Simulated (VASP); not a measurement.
Computed with PBE GGA with D3 dispersion (Becke-Johnson damping), VASP's PBE PAW potentials (set 64) (plane waves; VASP 6.6.1).

A VASP calculation is set up with these files.

### POSCAR
```
CdI2 monolayer
4.2377270
  0.9999999249   0.0000000000   0.0000000000
 -0.4999999624   0.8660254097   0.0000000000
  0.0000000000   0.0000000000   4.5866845961
I Cd
2 1
Cartesian
  0.5000004624   0.2886748479   1.8827022421
 -0.0000005000   0.5773505618   2.7039823540
  0.9999999249   0.0000000000   2.2933422980
```

### KPOINTS
```
Automatic mesh
0
gamma
12 12 1
```

**INCAR**
```
ALGO = Normal
DIPOL = 0.5 0.5 0.5
EDIFF = 1E-6
EFIELD = 0.1
ENCUT = 400
GGA = PE
IDIPOL = 3
ISIF = 2
ISMEAR = 0
ISYM = 0
IVDW = 12
LASPH = .TRUE.
LCHARG = .FALSE.
LDIPOL = .TRUE.
LMAXMIX = 4
LORBIT = 11
LREAL = .FALSE.
LVHAR = .TRUE.
LWAVE = .FALSE.
NELM = 100
PREC = Accurate
SIGMA = 0.05
SYSTEM = CdI2 monolayer
```

KPOINTS_OPT:
```
k-points along high-symmetry lines
15
Line-mode
Reciprocal
  0.000000   0.000000   0.000000 ! GAMMA
  0.500000   0.000000   0.000000 ! M

  0.500000   0.000000   0.000000 ! M
  0.333333   0.333333   0.000000 ! K

  0.333333   0.333333   0.000000 ! K
  0.000000   0.000000   0.000000 ! GAMMA
```

POTCAR, in this order: I Cd (PBE.64 set). Program: vasp_std.

Output

**OUTCAR**
```
 ion  position               nearest neighbor table
   1  0.667  0.333  0.410-   3 3.00   3 3.00   3 3.00
   2  0.333  0.667  0.590-   3 3.00   3 3.00   3 3.00
   3  0.000  0.000  0.500-   1 3.00   2 3.00   1 3.00   2 3.00   1 3.00   2 3.00
 Subroutine IBZKPT returns following result:
 Found     74 irreducible k-points:

 Following reciprocal coordinates:
            Coordinates               Weight
  0.000000  0.000000  0.000000      1.000000
  0.083333  0.000000  0.000000      2.000000
  0.000000  0.083333  0.000000      2.000000
 -0.083333  0.083333  0.000000      2.000000
  0.166667  0.000000  0.000000      2.000000
  0.000000  0.166667  0.000000      2.000000
 -0.166667  0.166667  0.000000      2.000000
  0.250000 -0.000000  0.000000      2.000000
  0.000000  0.250000  0.000000      2.000000
 -0.250000  0.250000  0.000000      2.000000
  0.333333 -0.000000  0.000000      2.000000
  0.000000  0.333333  0.000000      2.000000
 -0.333333  0.333333  0.000000      2.000000
  0.416667  0.000000  0.000000      2.000000
  0.000000  0.416667  0.000000      2.000000
 -0.416667  0.416667  0.000000      2.000000
  0.500000 -0.000000  0.000000      1.000000
  0.000000  0.500000  0.000000      1.000000
  0.500000  0.500000  0.000000      1.000000
  0.083333  0.083333  0.000000      2.000000
 -0.083333  0.166667  0.000000      2.000000
 -0.166667  0.083333  0.000000      2.000000
  0.166667  0.083333  0.000000      2.000000
 -0.083333  0.250000  0.000000      2.000000
 -0.250000  0.166667  0.000000      2.000000
 -0.166667  0.250000  0.000000      2.000000
  0.083333  0.166667  0.000000      2.000000
  0.250000 -0.083333  0.000000      2.000000
  0.250000  0.083333  0.000000      2.000000
 -0.083333  0.333333  0.000000      2.000000
 -0.333333  0.250000  0.000000      2.000000
...
```

File OSZICAR:
```
       N       E                     dE             d eps       ncg     rms          rms(c)
DAV:   1     0.186290147426E+03    0.18629E+03   -0.80299E+03  2516   0.915E+02
DAV:   2     0.109957439526E+02   -0.17529E+03   -0.17248E+03  3423   0.219E+02
DAV:   3    -0.544253355137E+01   -0.16438E+02   -0.16406E+02  2770   0.807E+01
DAV:   4    -0.587266563119E+01   -0.43013E+00   -0.43004E+00  4080   0.126E+01
DAV:   5    -0.587518528048E+01   -0.25196E-02   -0.25196E-02  3375   0.988E-01    0.644E+00
DAV:   6    -0.554938779811E+01    0.32580E+00   -0.75164E-01  3204   0.888E+00    0.542E+00
DAV:   7    -0.552766955111E+01    0.21718E-01   -0.36631E-01  3232   0.393E+00    0.141E+00
DAV:   8    -0.552279645679E+01    0.48731E-02   -0.63374E-02  3063   0.268E+00    0.613E-01
DAV:   9    -0.552268704513E+01    0.10941E-03   -0.33295E-03  3317   0.439E-01    0.301E-01
DAV:  10    -0.552281538194E+01   -0.12834E-03   -0.53250E-04  3250   0.162E-01    0.857E-02
DAV:  11    -0.552294603168E+01   -0.13065E-03   -0.11249E-04  3179   0.650E-02    0.191E-02
DAV:  12    -0.552302898839E+01   -0.82957E-04   -0.12791E-05  3267   0.263E-02    0.120E-02
DAV:  13    -0.552313413075E+01   -0.10514E-03   -0.12676E-05  3152   0.186E-02    0.650E-03
DAV:  14    -0.552320734247E+01   -0.73212E-04   -0.76437E-06  2870   0.122E-02    0.480E-03
DAV:  15    -0.552327815084E+01   -0.70808E-04   -0.10614E-05  2736   0.110E-02    0.252E-03
DAV:  16    -0.552329888258E+01   -0.20732E-04   -0.22855E-06  2727   0.471E-03    0.309E-03
DAV:  17    -0.552330599296E+01   -0.71104E-05   -0.52842E-07  2618   0.243E-03    0.944E-04
DAV:  18    -0.552330875982E+01   -0.27669E-05   -0.14386E-07  2585   0.141E-03    0.716E-04
DAV:  19    -0.552330978973E+01   -0.10299E-05   -0.39672E-08  2692   0.726E-04    0.681E-04
DAV:  20    -0.552331032988E+01   -0.54015E-06   -0.35187E-08  2633   0.669E-04
   1 F= -.62730894E+01 E0= -.62730894E+01  d E =-.835969E-12
       N       E                     dE             ncg
```

OUTCAR:
```
------------------------ aborting loop because EDIFF is reached ----------------------------------------
 Edisp (eV)   -0.74978
  FORCE on cell =-STRESS in cart. coord.  units (eV):
  Direction    XX          YY          ZZ          XY          YZ          ZX
  --------------------------------------------------------------------------------------
  Total      -0.01718    -0.01720    -0.08385    -0.00002    -0.00001     0.00001
  in kB      -0.09104    -0.09115    -0.44440    -0.00009    -0.00003     0.00005
  external pressure =       -0.21 kB  Pullay stress =        0.00 kB
  volume of cell :      302.29
      direct lattice vectors                 reciprocal lattice vectors
     4.237726682  0.000000000  0.000000000     0.235975577  0.136240552  0.000000000
    -2.118863341  3.669979261  0.000000000     0.000000000  0.272481104  0.000000000
     0.000000000  0.000000000 19.437117153     0.000000000  0.000000000  0.051447959
  FREE ENERGIE OF THE ION-ELECTRON SYSTEM (eV)
  ---------------------------------------------------
  free  energy   TOTEN  =        -6.2730894160 eV

  energy  without entropy=       -6.2730894160  energy(sigma->0) =       -6.27308942

 total charge

# of ion       s       p       d       tot
------------------------------------------
    1        1.514   2.772   0.013   4.299
    2        1.513   2.775   0.013   4.301
    3        0.382   0.236   9.573  10.191
--------------------------------------------------
tot          3.409   5.783   9.599  18.791
```
(Selected blocks of OUTCAR.)

The cell holds a wide vacuum, so values per volume refer to the whole cell. The sign of EFIELD follows VASP, where electrons move along the field's direction.

The cell is a sheet with vacuum, built from a generated structure.
